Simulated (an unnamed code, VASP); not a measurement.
# Cross-check of RbH between VASP and the unnamed code

Aim: how closely do two programs agree when they are given the same cell, functional and k mesh? The cell is generated by rule, not measured, and may not be a known phase. The cell is taken from a series of runs on this material, whose earlier steps may have relaxed, scaled, displaced or heated it; both programs get it as it stands.

Main program and level: unnamed code; plane waves, with VASP 6.6.1 beside it; PBEsol.

The structure was built from a prototype and need not be the compound's stable phase.

### 1. Set-up

It takes space group P6_3/mmc (No. 194, hexagonal). Conventional cell: a = 4.944 Å, b = 4.944 Å, c = 5.898 Å, α = 90.00°, β = 90.00°, γ = 120.00°. Nearest to Rb lie 5 H at 2.85 to 2.95 Å. Nearest to H lie 5 Rb at 2.85 to 2.95 Å. Farther neighbours are not listed. That group holds within 0.01 Å; judged at 0.001 Å it is P6_3mc (No. 186).

### 2. VASP: relaxation of cell and atoms, PBEsol

The relaxed volume is the usual yardstick between codes: in a stiff, nearly cubic crystal its relative difference is about their pressure difference at one cell divided by the bulk modulus.

Lines of VASP's logs that name or quote its potential files are left out.

Input file INCAR:

```
SYSTEM = RbH
  PREC = Accurate
  ENCUT = 600
  EDIFF = 1E-7
  ISMEAR = 0
  SIGMA = 0.01
  LREAL = .FALSE.
  LASPH = .TRUE.
  NELM = 100
  ALGO = Normal
  ISIF = 3
  LWAVE = .FALSE.
  LCHARG = .FALSE.
  GGA = PS
  IBRION = 2
  NSW = 80
  EDIFFG = -0.001
```

Input file POSCAR:

```
RbH
1.0
    4.9443733266      0.0000000000      0.0000000000
   -2.4721866633      4.2819529066      0.0000000000
    0.0000000000      0.0000000000      5.8983828875
Rb H
2 2
Direct
    0.3333333333      0.6666666667     -0.0623775459
    0.6666666667      0.3333333333      0.4376224541
    0.3333333333      0.6666666667      0.4373775459
    0.6666666667      0.3333333333      0.9373775459
```

Input file KPOINTS:

```
regular mesh
0
G
  6 6 4
  0 0 0
```

PAW data sets: Rb_sv and H (PBE family, release 64).

Command:

```
$ mpirun -np 1 vasp_std > vasp.out
```

Numbers of over 12 decimals in the logs are rounded to 6 here.

The program printed:

```text
[banner, memory and clock lines left out]
POSCAR found type information on POSCAR RbH
 POSCAR found :  2 types and       4 ions
|                                                                             |
|                                                                             |
|     You enforced a specific xc type in the INCAR file but a different       |
|     [... a line on the potential file left out ...]
|     I HOPE YOU KNOW WHAT YOU ARE DOING!                                     |
|                                                                             |

 LDA part: xc-table for (Slater+PW92), standard interpolation
 POSCAR, INCAR and KPOINTS ok, starting setup
 FFT: planning ... GRIDC
 FFT: planning ... GRID_SOFT
 FFT: planning ... GRID
 WAVECAR not read
 entering main loop
N       E                     dE             d eps       ncg     rms          rms(c)
DAV:   1     0.121817321047E+03    0.12182E+03   -0.92044E+03   588   0.130E+03
DAV:   2    -0.146520672997E+00   -0.12196E+03   -0.11975E+03   770   0.230E+02
DAV:   3    -0.100926474401E+02   -0.99461E+01   -0.99289E+01   822   0.724E+01
DAV:   4    -0.106872680557E+02   -0.59462E+00   -0.59448E+00   994   0.112E+01
DAV:   5    -0.106910076584E+02   -0.37396E-02   -0.37396E-02   790   0.116E+00    0.578E+00
DAV:   6    -0.940672546935E+01    0.12843E+01   -0.17766E+00   610   0.437E+00    0.331E+00
DAV:   7    -0.910783020835E+01    0.29890E+00   -0.17392E+00   600   0.398E+00    0.163E+00
DAV:   8    -0.915587303184E+01   -0.48043E-01   -0.17754E-01   666   0.173E+00    0.388E-01
DAV:   9    -0.915286503367E+01    0.30080E-02   -0.18060E-02   750   0.452E-01    0.190E-01
DAV:  10    -0.915873522500E+01   -0.58702E-02   -0.20594E-02   618   0.534E-01    0.974E-02
DAV:  11    -0.915863576150E+01    0.99463E-04   -0.21923E-03   726   0.166E-01    0.230E-02
DAV:  12    -0.915868878028E+01   -0.53019E-04   -0.17010E-04   618   0.592E-02    0.199E-02
DAV:  13    -0.915868131697E+01    0.74633E-05   -0.99718E-05   774   0.377E-02    0.509E-03
DAV:  14    -0.915868181199E+01   -0.49502E-06   -0.55529E-06   678   0.130E-02    0.123E-03
DAV:  15    -0.915868183731E+01   -0.25326E-07   -0.36831E-07   588   0.384E-03
   1 F= -.91586818E+01 E0= -.91586818E+01  d E =-.915868E+01
[...]
2 F= -.91587311E+01 E0= -.91587311E+01  d E =-.492857E-04
[...]
3 F= -.91588004E+01 E0= -.91588004E+01  d E =-.118599E-03
[...]
4 F= -.91588008E+01 E0= -.91588008E+01  d E =-.118946E-03
[...]
5 F= -.91588014E+01 E0= -.91588014E+01  d E =-.119588E-03
[...]
6 F= -.91588015E+01 E0= -.91588015E+01  d E =-.119662E-03
[...]
7 F= -.91588061E+01 E0= -.91588061E+01  d E =-.461428E-05
       N       E                     dE             d eps       ncg     rms          rms(c)
DAV:   1    -0.915885669941E+01   -0.50659E-04   -0.28770E-03   636   0.383E-01    0.343E-02
DAV:   2    -0.915882460491E+01    0.32094E-04   -0.57253E-05   800   0.550E-02    0.196E-02
DAV:   3    -0.915880821882E+01    0.16386E-04   -0.52556E-05   726   0.511E-02    0.454E-03
DAV:   4    -0.915880873732E+01   -0.51850E-06   -0.47355E-06   882   0.121E-02    0.328E-03
DAV:   5    -0.915880917351E+01   -0.43618E-06   -0.77823E-07   726   0.682E-03    0.128E-03
DAV:   6    -0.915880932699E+01   -0.15348E-06   -0.91495E-08   330   0.220E-03    0.750E-04
DAV:   7    -0.915880927053E+01    0.56453E-07   -0.24791E-08   330   0.117E-03
   8 F= -.91588093E+01 E0= -.91588093E+01  d E =-.777083E-05
[... lines that VASP prints between these steps are left out, but for these:]
 ZBRENT: can't locate minimum, use default step
 ZBRENT: extrapolating
 ZBRENT: bracketing found
 ZBRENT: interpolating
 ZBRENT: bisectioning
 reached required accuracy - stopping structural energy minimisation
```

OUTCAR, selected parts (step 2):

```text
 ion  position               nearest neighbor table
   1  0.333  0.667  0.938-   4 2.85   4 2.85   4 2.85   3 2.95   3 2.95   2 4.10   2 4.10   2 4.10
                             2 4.10   2 4.10   2 4.10
   2  0.667  0.333  0.438-   3 2.85   3 2.85   3 2.85   4 2.95   4 2.95   1 4.10   1 4.10   1 4.10
                             1 4.10   1 4.10   1 4.10
   3  0.333  0.667  0.437-   2 2.85   2 2.85   2 2.85   1 2.95   1 2.95
   4  0.667  0.333  0.937-   1 2.85   1 2.85   1 2.85   2 2.95   2 2.95

----------------------------------------------------------------------------------------

  volume of cell :     124.8780

  direct lattice vectors                    reciprocal lattice vectors
     4.944373327  0.000000000  0.000000000     0.202250100  0.116769150  0.000000000
    -2.472186663  4.281952907  0.000000000     0.000000000  0.233538299  0.000000000
     0.000000000  0.000000000  5.898382888     0.000000000  0.000000000  0.169537994

 Following reciprocal coordinates:
            Coordinates               Weight
  0.000000  0.000000  0.000000      1.000000
  0.166667  0.000000  0.000000      6.000000
  0.333333  0.000000  0.000000      6.000000
  0.500000  0.000000  0.000000      3.000000
  0.166667  0.166667  0.000000      6.000000
  0.333333  0.166667  0.000000     12.000000
  0.333333  0.333333  0.000000      2.000000
  0.000000  0.000000  0.250000      2.000000
  0.166667  0.000000  0.250000     12.000000
  0.333333  0.000000  0.250000     12.000000
  0.500000  0.000000  0.250000      6.000000
  0.166667  0.166667  0.250000     12.000000
  0.333333  0.166667  0.250000     24.000000
  0.333333  0.333333  0.250000      4.000000
  0.000000  0.000000  0.500000      1.000000
[...]
5     -11.6172      2.00000
      6     -11.5064      2.00000
      7     -11.5064      2.00000
      8     -11.4485      2.00000
      9      -2.8049      2.00000
     10      -1.9714      2.00000
     11       3.5355      0.00000
     12       3.5989      0.00000
     13       3.8945      0.00000
     14       3.8945      0.00000

 k-point     9 :       0.1667    0.0000    0.2500
  band No.  band energies     occupation
      1     -27.4791      2.00000
      2     -27.4412      2.00000
      3     -11.7894      2.00000
      4     -11.6310      2.00000
      5     -11.6106      2.00000
      6     -11.5846      2.00000
      7     -11.5045      2.00000
      8     -11.4149      2.00000
      9      -2.6078      2.00000
     10      -1.8637      2.00000
     11       2.5382      0.00000
     12       2.9970      0.00000
     13       4.1020      0.00000
     14       4.5958      0.00000

 k-point    10 :       0.3333    0.0000    0.2500
  band No.  band energies     occupation
      1     -27.4706      2.00000
      2     -27.4458      2.00000
      3     -11.8227      2.00000
      4     -11.6997      2.00000
      5     -11.6561      2.00000
      6     -11.5656      2.00000
      7     -11.5033      2.00000
      8     -11.4148      2.00000
      9      -2.1704      2.00000
     10      -1.6802      2.00000
     11       1.8766      0.00000
     12       2.5751      0.00000
     13       4.4448      0.00000
     14       4.5403      0.00000

 k-point    11 :       0.5000    0.0000    0.2500
  band No.  band energies     occupation
      1     -27.4643      2.00000
      2     -27.4501      2.00000
      3     -11.8402      2.00000
      4     -11.7448      2.00000
      5     -11.6678      2.00000
      6     -11.5380      2.00000
      7     -11.5035      2.00000
      8     -11.4303      2.00000
      9      -1.9061      2.00000
     10      -1.6312      2.00000
     11       1.6961      0.00000
     12       2.5129      0.00000
     13       4.2866      0.00000
     14       4.4967      0.00000

------------------------ aborting loop because EDIFF is reached ----------------------------------------

  FORCE on cell =-STRESS in cart. coord.  units (eV):
  Direction    XX          YY          ZZ          XY          YZ          ZX
  --------------------------------------------------------------------------------------
  augment    -1.55961    -1.55961    -1.55576    -0.00000     0.00000     0.00000
  -------------------------------------------------------------------------------------
  Total        0.0001651      0.0001651      0.0016385      0.0000000      0.0000000      0.0000000
  in kB        0.0021097      0.0021097      0.0209342      0.0000000      0.0000000      0.0000000
  external PRESSURE =       0.0083845 kB  Pullay stress =       0.0000000 kB

 VOLUME and BASIS-vectors are now :
 -----------------------------------------------------------------------------
  energy-cutoff  :      600.00
  volume of cell :      125.40
      direct lattice vectors                 reciprocal lattice vectors
     4.957341815 -0.000000000  0.000000000     0.201721010  0.116463680 -0.000000000
    -2.478670907  4.293183947 -0.000000000     0.000000000  0.232927359 -0.000000000
     0.000000000  0.000000000  5.892268427    -0.000000000  0.000000000  0.169713925

 POSITION                                       TOTAL-FORCE (eV/Angst)
 -----------------------------------------------------------------------------------
     -0.00000      2.86212      5.52433        -0.000000     -0.000000     -0.000476
      2.47867      1.43106      2.57820        -0.000000     -0.000000     -0.000476
     -0.00000      2.86212      2.57754         0.000000      0.000000      0.000476
      2.47867      1.43106      5.52367         0.000000      0.000000      0.000476
 -----------------------------------------------------------------------------------
    total drift:                               -0.000000      0.000000     -0.000027

  FREE ENERGIE OF THE ION-ELECTRON SYSTEM (eV)
  ---------------------------------------------------
  free  energy   TOTEN  =        -9.1588092705 eV

  energy  without entropy=       -9.1588092705  energy(sigma->0) =       -9.15880927

 reached required accuracy - stopping structural energy minimisation

[... 10 further parts left out ...]
```

### 3. The unnamed code: relaxation of cell and atoms, PBEsol

The unnamed code runs on its PAW soft_1 files.

The same cell, functional and mesh now go to the unnamed code, which takes its cutoff from its data sets.

Input file input.yaml:

```yaml
crystal:
  lattice:
    - [4.9443733266, 0.0, 0.0]
    - [-2.4721866633, 4.2819529066, 0.0]
    - [0.0, 0.0, 5.8983828875]
  atoms:
    - { symbol: Rb, position: [0.3333333333, 0.6666666667, -0.0623775459] }
    - { symbol: Rb, position: [0.6666666667, 0.3333333333, 0.4376224541] }
    - { symbol: H, position: [0.3333333333, 0.6666666667, 0.4373775459] }
    - { symbol: H, position: [0.6666666667, 0.3333333333, 0.9373775459] }
kpoints:
  mp_grid: { grid: [6, 6, 4] }
hamiltonian:
  xc: pbesol
  pseudopotentials: { kind: paw, paw: { folder: soft_1 }, xc_functional: pbe }
scf:
  occupations: { method: fixed }
output:
  forces: true
  stress: true
  eigenvalues: true
relax:
  adjacent_minimum: "off"
  f_tol: 0.001
  max_steps: 60
  cell: { stress_tol: 0.01 }
```

Command:

```
$ dft run input.yaml --threads 4 --pin off --max-ram 10240MiB --backend cpu --events-out ev --progress --plain --runs-dir out
```

The program printed:

```text
Engine: dft, x86_64-unknown-linux-gnu
Pseudopotentials: kind: paw
Pseudopotential: Rb, paw, valence charge 9, recommended cutoff 420 eV (normal), soft_1/Rb.paw
Pseudopotential: H, paw, valence charge 1, recommended cutoff 420 eV (normal), soft_1/H.paw
Functional definition: PBEsol
  exchange = pbesol_x
  correlation = pbesol_c
Crystal: 4 atoms, lattice volume = 124.878 Å³
Basis set: ecut = 420 eV, 2449 PW (Γ), exchange–correlation on 72×72×80 points (8 copies of the dense FFT grid, shifted against one another)
Bands: 14, of which v1, the nominal top of the filled ones, is band 10 counted from 1 (9 counted from 0)
Symmetry: 12 space group operations
Space group: P63mc (ITA 186), of the structure as read, at distance tolerance 5.0e-5 Å
k-points: 21 of 144 (time reversal used)
Non-local potential: Rb, projectors of the file, l = 0: 3, l = 1: 2, l = 2: 2
Non-local potential: H, projectors of the file, l = 0: 2, l = 1: 1
PAW form: soft (Blöchl's): semilocal exchange-correlation on the pseudo side does not see the compensation charge
PAW frozen core: Rb, regenerated for the run's functional, and the local potential with it (the file was generated under x = pbe(κ = 0.804, μ = 0.219515), c = pbe(β = 0.066725))
PAW one-centre angular grid: Rb, 110 points (default); XC on 64 Gauss nodes
PAW one-centre angular grid: H, 110 points (default); XC on 64 Gauss nodes
Initial density: superposition of atomic densities (chi_scale 0.1, normalization cell, long waves kept (reshape's long-wave potential 0.00 eV rms))
Initial wavefunctions: pseudopotential atomic-orbital guess
Functional: x = pbesol(κ = 0.804, μ = 0.123457), c = pbesol(β = 0.046)
SCF iter   1: F=—  HF=-6466.862403 eV  |F-HF|=—  |Δ(HF+E_count)|=         —  Δρ=3.72e-2  dr2=3.03e0  ethr=3.10e-3  ⟨swp⟩=5.3  Hψ=1417  notcnv=0  defer=39
preconditioner: auto → Resta (q_TF=auto, 2.011 Å⁻¹)  ε∞=2.2  [insulator: Δε(μ)=4.384 eV  Ē_g=12.274 eV  n_scr=20 (ndim 8)  ℏωp=13.3 eV  f_vac=0.000  ε∞_Penn≈2.2]
SCF iter   2: F=—  HF=-6465.908725 eV  |F-HF|=—  |Δ(HF+E_count)|=   9.54e-1  Δρ=1.22e-2  dr2=5.01e-1  ethr=3.10e-3  ⟨swp⟩=2.0  Hψ=553  notcnv=0  defer=38
SCF iter   3: F=—  HF=-6465.809975 eV  |F-HF|=—  |Δ(HF+E_count)|=   9.88e-2  Δρ=4.35e-3  dr2=2.64e-2  ethr=2.51e-3  ⟨swp⟩=2.0  Hψ=540  notcnv=0  defer=40
SCF iter   4: F=—  HF=-6465.833405 eV  |F-HF|=—  |Δ(HF+E_count)|=   2.34e-2  Δρ=6.57e-4  dr2=1.39e-3  ethr=1.32e-4  ⟨swp⟩=3.0  Hψ=421  notcnv=0  defer=40
SCF iter   5: F=—  HF=-6465.836027 eV  |F-HF|=—  |Δ(HF+E_count)|=   2.62e-3  Δρ=1.48e-4  dr2=3.72e-5  ethr=6.97e-6  ⟨swp⟩=4.0  Hψ=553  notcnv=0  defer=41
SCF iter   6: F=—  HF=-6465.836138 eV  |F-HF|=—  |Δ(HF+E_count)|=   1.11e-4  Δρ=2.80e-5  dr2=1.16e-6  ethr=1.86e-7  ⟨swp⟩=2.7  Hψ=528  notcnv=0  defer=41
SCF iter   7: F=-6465.836139 eV  HF=-6465.836139 eV  |F-HF|=1.05e-7  |Δ(HF+E_count)|=   1.01e-6  Δρ=3.98e-6  dr2=2.15e-8  ethr=5.00e-10  ⟨swp⟩=10.1  Hψ=2156  notcnv=0
SCF 1 converged in 7 iterations: F = -6465.836139 eV  dr2 = 2.15e-8
  greatest PAW one-centre occupation: 0.974 electrons in one spin orbital (limit 2), on the Rb atom at site 0 (counted from 0), in its partial waves of l = 0
relax step   1: F+E_penalty+E_count = -6465.83613862 eV  Δ(F+E_penalty+E_count) = +0.000e0 eV  max|allowed force component| = 1.001e-3 eV/Å  Δτ_max = 0.0000 Å  P = +0.024 GPa  Ω = 124.878 Å³  (7 SCF iters, dr2 threshold 1.00e-7 eV, accepted)
[...]
relax step   2: F+E_penalty+E_count = -6465.83617627 eV  Δ(F+E_penalty+E_count) = -3.766e-5 eV  max|allowed force component| = 3.888e-4 eV/Å  Δτ_max = 0.0004 Å  P = +0.009 GPa  Ω = 125.066 Å³  energy of the carried Pulay correction = -2.352e-5 eV  (4 SCF iters, dr2 threshold 5.45e-9 eV, accepted)
[...]
relax step   3: F+E_penalty+E_count = -6465.83618753 eV  Δ(F+E_penalty+E_count) = -1.126e-5 eV  max|allowed force component| = 4.026e-4 eV/Å  Δτ_max = 0.0000 Å  P = -0.001 GPa  Ω = 125.229 Å³  energy of the carried Pulay correction = -4.381e-5 eV  (5 SCF iters, dr2 threshold 1.45e-9 eV, accepted)
[...]
relax step   4: F+E_penalty+E_count = -6465.83622820 eV  Δ(F+E_penalty+E_count) = -4.067e-5 eV  max|allowed force component| = 4.025e-4 eV/Å  Δτ_max = 0.0000 Å  P = -0.001 GPa  Ω = 125.229 Å³  stress off target by 2.83e-3 GPa  SCF on the basis re-selected at this cell (its energy is not comparable with the rows above)  (6 SCF iters)
basis re-selected at this cell: Δ(F+E_penalty+E_count) = -4.067e-5 eV, ΔP = +0.000 GPa vs the last step (what re-selecting the basis moved, of the pressure what is left beyond the Pulay correction that the steps carried, after the strain that the cell walked since its last selection, with what the two solves' SCF thresholds leave and, on support functions, any second-order correction that the steps lacked; it is no m [...]
SCF converged after 6 iterations
Free energy (F): -6465.836228 eV
Harris-Foulkes:  -6465.836228 eV  (|F-HF|=9.09e-13)
Internal energy: -6465.836228 eV  (E = F + TS)
E sigma→0 (E₀):  -6465.836228 eV
Fermi energy:    1.400011 eV
--- Per-component energies (eV) ---
  E_band       = -199.480610
  E_kinetic    = 387.012844
  E_local      = -1270.955258  (includes V_loc(G=0)·N_el)
  E_nonlocal   = 379.416859
  E_hartree    = 334.213148
  E_xc         = -262.650730
  E_vxc        = -279.422061  (∫ρ·V_xc dr)
  E_paw        = -5148.009255  (= ΣΔE_a)
  E_vpaw       = -83.957617  (= ΣTr[D̂ρ^β])
  E_aug_tail   = -0.001689  (compensation charges beyond the density's cutoff)
  E_ewald      = -885.109490
  E_core_change = 0.247343  (= ΣΔE_core)
  E_smearing   = -0.000000  (= −TS)
  E_closure    = 0.000000  (closes the sum)
  Σ components = -6465.836228   (vs F -6465.836228, Δ=0.00e0)
--- Forces (eV/Å), atoms counted from 1 ---
  atom   1  Rb    -0.00000000     0.00000000    -0.00040246
  atom   2  Rb    -0.00000000    -0.00000000    -0.00040246
  atom   3  H      0.00000000    -0.00000000     0.00040246
  atom   4  H     -0.00000000     0.00000000     0.00040246
  max |Σ_I F_I| component: 7.27e-10 eV/Å
--- Stress (GPa, compression-positive) ---
       -0.000269       0.000000       0.000000
       -0.000000      -0.000269      -0.000000
        0.000000      -0.000000      -0.002833
  P = ⅓ Tr σ = -0.0011 GPa (-0.011 kbar)
--- Band table (eV; the first three rows and the last of 21) ---
  k-point 0: bands = [... 6 lower, -8.6130, -8.4915, -0.2460, 0.8564, 6.4309, 6.9735, 6.9735, 7.0306]
  k-point 1: bands = [... 6 lower, -8.6361, -8.5785, 0.0589, 0.8915, 6.4005, 6.4571, 6.7618, 6.7618]
  k-point 2: bands = [... 6 lower, -8.6917, -8.6917, 0.6534, 0.6534, 6.1550, 6.1550, 6.8052, 6.8052]
  k-point 20: bands = [... 6 lower, -8.5340, -8.5340, 1.4000, 1.4000, 5.3825, 5.3825, 5.5106, 5.5106]
--- Relaxed structure (3 steps of the walk, 3 accepted, 1 SCFs on fresh bases) ---
  F+E_penalty+E_count = -6465.83622820 eV   max|allowed force component| = 4.025e-4 eV/Å   (the final SCF, on the basis selected at the relaxed cell)
  cell:  # Å, volume = 125.2290 Å³
    - [4.954976, 0.0, 0.0]
    - [-2.477488, 4.291135, 0.0]
    - [0.0, 0.0, 5.889670]
  atoms:
    - { symbol: Rb, position: [0.333333, 0.666667, -0.062452] }
    - { symbol: Rb, position: [0.666667, 0.333333, 0.437548] }
    - { symbol: H, position: [0.333333, 0.666667, 0.437452] }
    - { symbol: H, position: [0.666667, 0.333333, 0.937452] }
```

Run time: 2.9 s. Hardware: 4 threads of Intel Xeon Platinum 8375C at 2.90GHz (Ice Lake), shared host; peak memory 0.66 GiB.

In the SCF lines HF is the Harris–Foulkes energy and dr2 the Hartree energy of the density residual, in eV; the loop may stop once dr2 is under the threshold and the program's other checks hold. Hψ counts applications of the Hamiltonian.

### 4. Side by side

Known differences besides the potentials themselves: fixed occupations in the unnamed code, narrow Gaussian smearing in VASP; the cutoff is 420 eV in the unnamed code and 600 eV in VASP; the unnamed code makes its cores anew for this functional, VASP keeps those of its PBE data sets; the unnamed code adds a Pulay correction to the stress that steers its cell, VASP none. Total energies have different zeros and are not compared.

Compared:

| quantity | unnamed code | VASP | difference |
| --- | --- | --- | --- |
| volume (Å³) | 125.23 | 125.40 | -0.14 % |
| edge a after relaxation, in the typed setting (Å) | 4.955 | 4.957 | -0.05 % |
| edge c after relaxation, in the typed setting (Å) | 5.890 | 5.892 | -0.04 % |

### 5. What came out

| Quantity | Value |
| --- | --- |
| difference in volume (relaxation of cell and atoms, PBEsol) | -0.14 % |

The difference in volume is -0.14 % (relaxation of cell and atoms, PBEsol), within the 1.2 % picked in this series as the mark of a large difference, as far as the stopping tolerances let one tell. Such differences can come from data sets, numerical settings and the points named under the comparisons, not from the functional's error against experiment.

[Lines on the potential files, build, host, timing and source positions are cut from VASP's logs without a mark.]

[Logs are printed without paths, hosts, clocks, repeated set-up lines and the standing remarks that a program may print on its own settings, such as how far it seeks lower states.]

[Hosts, paths, dates, database ids (printed as entryN), source tags and the programs' standing remarks are cut or masked in the printed files.]

[VASP runs that did not converge can be left out without a line of their own.]
